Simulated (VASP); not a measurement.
# NbSeS in VASP: notebook

The runs below take NbSeS through single point, with PBE+D3(BJ).

Everything below comes from runs of VASP 6.6.1. Logs are shortened: lines on timing, memory, paths and dates and some standing lists are left out, and cuts for length are marked.

**1. Starting point**

The cell holds a slab with vacuum, 3 atoms: a = 3.373 Å, b = 3.373 Å, c = 32.000 Å, α = 90.00°, β = 90.00°, γ = 120.00°.

The cell was built by a generator and needn't be a form met in nature.

**2. Single point, PBE+D3(BJ)**

The input, INCAR:

```
SYSTEM = NbSeS
  PREC = Accurate
  ENCUT = 520
  EDIFF = 1E-6
  ISMEAR = 0
  SIGMA = 0.1
  LREAL = .False.
  LASPH = .True.
  NELM = 100
  ALGO = Normal
  ISIF = 2
  LWAVE = .False.
  LCHARG = .False.
  LDIPOL = .True.
  IDIPOL = 3
  DIPOL = 0.5 0.5 0.500
  GGA = PE
  IVDW = 12
  NBANDS = 20
```

The input, KPOINTS:

```
Automatic mesh
0
Gamma
  6 6 1
  0 0 0
```

The input, POSCAR:

```
NbSeS
1.0
    3.3726770339      0.0000000000      0.0000000000
   -1.6863385169      2.9208239901      0.0000000000
    0.0000000000      0.0000000000     32.0000000000
Nb S Se
1 1 1
Direct
    0.0000000000      0.0000000000      0.5023334765
    0.3333333333      0.6666666667      0.5496374218
    0.3333333333      0.6666666667      0.4480291017
```

Potentials or basis: VASP PAW PBE potentials, release 64 (Nb_sv, S, Se).

The run is started by

```sh
> cat potpaw_PBE.64/Nb_sv/POTCAR potpaw_PBE.64/S/POTCAR potpaw_PBE.64/Se/POTCAR > POTCAR
> mpirun -np 1 vasp_std > vasp.out
```

OUTCAR:

```text
SYSTEM = NbSeS
   PREC = Accurate
   ENCUT = 520
   EDIFF = 1E-6
   ISMEAR = 0
   LREAL = .False.
   LASPH = .True.
   NELM = 100
   ISIF = 2
   GGA = PE
   IVDW = 12
 IVDW          = 12

 ion  position               nearest neighbor table
   1  0.000  0.000  0.502-   2 2.47   2 2.47   2 2.47   3 2.61   3 2.61   3 2.61
   2  0.333  0.667  0.550-   1 2.47   1 2.47   1 2.47
   3  0.333  0.667  0.448-   1 2.61   1 2.61   1 2.61

  LATTYP: Found a hexagonal cell.
 ALAT       =     3.3726770339
 C/A-ratio  =     9.4880119497

  Lattice vectors:

 A1 = (   3.3726770339,   0.0000000000,   0.0000000000)
 A2 = (  -1.6863385169,   2.9208239901,   0.0000000000)
 A3 = (   0.0000000000,   0.0000000000,  32.0000000000)

Analysis of symmetry for initial positions (statically):
=====================================================================
 Subroutine PRICEL returns:
 Original cell was already a primitive cell.

 Routine SETGRP: Setting up the symmetry group for a
 hexagonal supercell.

 Subroutine GETGRP returns: Found  6 space group operations
 (whereof  6 operations were pure point group operations)
 out of a pool of 24 trial point group operations.

The static configuration has the point symmetry C_3v.

Analysis of symmetry for dynamics (positions and initial velocities):
=====================================================================
 Subroutine PRICEL returns:
 Original cell was already a primitive cell.

 Routine SETGRP: Setting up the symmetry group for a
 hexagonal supercell.

 Subroutine GETGRP returns: Found  6 space group operations
 (whereof  6 operations were pure point group operations)
 out of a pool of 24 trial point group operations.

The dynamic configuration has the point symmetry C_3v.

 Subroutine INISYM returns: Found  6 space group operations
 (whereof  6 operations are pure point group operations),
 and found     1 'primitive' translations

----------------------------------------------------------------------------------------

                                     Primitive cell

  volume of cell :     315.2319

  direct lattice vectors                    reciprocal lattice vectors
     3.372677034  0.000000000  0.000000000     0.296500373  0.171184570  0.000000000
    -1.686338517  2.920823990  0.000000000     0.000000000  0.342369141  0.000000000
     0.000000000  0.000000000 32.000000000     0.000000000  0.000000000  0.031250000

  length of vectors
     3.372677034  3.372677034 32.000000000     0.342369141  0.342369141  0.031250000

  position of ions in fractional coordinates (direct lattice)
     0.000000000  0.000000000  0.502333476
     0.333333333  0.666666667  0.549637422
     0.333333333  0.666666667  0.448029102

[... 68 lines left out ...]
   TEBEG  =    0.0;   TEEND  =   0.0 temperature during run
   PSTRESS=    0.0 pullay stress
   NELECT =      25.0000    total number of electrons
   NUPDOWN=      -1.0000    fix difference up-down
   EMIN   =  10.00;   EMAX   =-10.00  energy-range for DOS
   EFERMI =   0.00;   METHOD = LEGACY
   ISMEAR =     0;   SIGMA  =   0.10  broadening in eV -4-tet -1-fermi 0-gaus
   EFERMI_NEDOS =   21; number of points for ismear=-14 and -15
   IALGO  =     38    algorithm
   IMIX   =      4    mixing-type and parameters
     AMIX     =   0.40;   BMIX     =  1.00
     AMIX_MAG =   1.60;   BMIX_MAG =  1.00
  volume/ion in A,a.u.               =     105.08       709.10
  Fermi-wavevector in a.u.,A,eV,Ry     =   0.703361  1.329159  6.731024  0.494716
  Thomas-Fermi vector in A             =   1.788311
   LORBIT       =      0    0 simple, 1 ext, 2 COOP (PROOUT), +10 PAW based schemes
   GGA     = PE    functional components
   LHFCALC =     F    Hartree Fock is set to
   AEXX    =    0.0000 exact exchange contribution
   IVDW    =    12    specifies the selected vdW correction
   LEPSILON=     F    determine dielectric tensor
   LRPA    =     F    only Hartree local field effects (RPA)
 non-spin polarized calculation
 Gauss-broadening in eV      SIGMA  =   0.10
  energy-cutoff  :      520.00
  volume of cell :      315.23
 maximum number of plane-waves:      8526
 NGX is ok and might be reduce to    28
   NGX = 13   NGY = 13   NGZ =119

 number of electron      24.9999999 magnetization

 dipolmoment           0.000000      0.000000      0.013953 electrons x Angstroem

 Free energy of the ion-electron system (eV)
  ---------------------------------------------------
  ext. energy  EPLUGINS =         0.00000000
  ---------------------------------------------------
  free energy    TOTEN  =       -20.71963887 eV

  energy without entropy =      -20.70013869  energy(sigma->0) =      -20.70988878

 E-fermi :  -3.4112     XC(G=0):  -2.3753

 val. band max:       -3.5139090277   @ k =   0.1667   0.1667   0.0000
 cond. band min:      -3.3716116772   @ k =   0.3333   0.1667   0.0000
 fundamental gap:      0.1422973505
 Fermi energy:        -3.4112213639

 k-point     1 :       0.0000    0.0000    0.0000
  band No.  band energies     occupation
      1     -58.3968      2.00000
      2     -34.4897      2.00000
      3     -34.3342      2.00000
      4     -34.3342      2.00000
      5     -17.0716      2.00000
      6     -15.9273      2.00000
[... 150 lines left out ...]
     19       3.9031      0.00000
     20       5.8086      0.00000

------------------------ aborting loop because EDIFF is reached ----------------------------------------

 vacuum level on the upper side and lower side of the slab       (xc-potential included)         0.119        -0.133

 Edisp (eV)   -0.96339

 E8    (eV) :    -0.4385

  FORCE on cell =-STRESS in cart. coord.  units (eV):
  Direction    XX          YY          ZZ          XY          YZ          ZX
  --------------------------------------------------------------------------------------
  -------------------------------------------------------------------------------------
  Total      -0.06481    -0.06481    -0.07079    -0.00000    -0.00000     0.00000
  in kB      -0.32941    -0.32941    -0.35978    -0.00000    -0.00000     0.00000
  external pressure =       -0.34 kB  Pullay stress =        0.00 kB

 VOLUME and BASIS-vectors are now :
 -----------------------------------------------------------------------------
  energy-cutoff  :      520.00
  volume of cell :      315.23
      direct lattice vectors                 reciprocal lattice vectors
     3.372677034  0.000000000  0.000000000     0.296500373  0.171184570  0.000000000
    -1.686338517  2.920823990  0.000000000     0.000000000  0.342369141  0.000000000
     0.000000000  0.000000000 32.000000000     0.000000000  0.000000000  0.031250000

 POSITION                                       TOTAL-FORCE (eV/Angst)
 -----------------------------------------------------------------------------------
      0.00000      0.00000     16.07467        -0.000000      0.000000      0.025621
     -0.00000      1.94722     17.58840        -0.000000     -0.000000     -0.029100
     -0.00000      1.94722     14.33693         0.000000     -0.000000      0.003479
 -----------------------------------------------------------------------------------
    total drift:                                0.000000     -0.000000     -0.000066

  FREE ENERGIE OF THE ION-ELECTRON SYSTEM (eV)
  ---------------------------------------------------
  free  energy   TOTEN  =       -21.6830278144 eV

  energy  without entropy=      -21.6635276340  energy(sigma->0) =      -21.67327772

 vacuum level on the upper side and lower side of the slab         2.398         2.142
```

stdout:

```text
POSCAR found type information on POSCAR NbS Se
 POSCAR found :  3 types and       3 ions
 scaLAPACK will be used
 LDA part: xc-table for (Slater+PW92), standard interpolation
 POSCAR, INCAR and KPOINTS ok, starting setup
 FFT: planning ... GRIDC
 FFT: planning ... GRID_SOFT
 FFT: planning ... GRID
 WAVECAR not read
 entering main loop
```

It took 67 s on 1 thread of AMD EPYC 9R45 (Zen 5), shared host; peak memory 0.44 GiB.

What came out:

| Property | Result |
| --- | --- |
| Free energy | -21.6830 eV |
| Largest force | 0.029 eV/Å |
| Band gap on the k mesh | none (metal or under the smearing width) |
| Dispersion energy per atom | -0.321 eV |

Forces on the atoms (eV/Å):
```
Nb   0.000  0.000  0.026
S    0.000  0.000 -0.029
Se   0.000  0.000  0.003
```

Levels at points of the mesh, in eV from the Fermi level:
```
           k point  band 8  band 9  band 10  band 11  band 12  band 13  band 14  band 15  band 16  band 17
(0.00, 0.00, 0.00)   -2.30   -2.30    -1.56    -0.84    -0.84     0.74     3.02     3.02     3.21     3.21
(0.50, 0.00, 0.00)   -4.23   -3.55    -2.71    -1.51    -0.77    -0.19     2.81     3.17     3.97     4.60
```

[end of part 1 of 2]
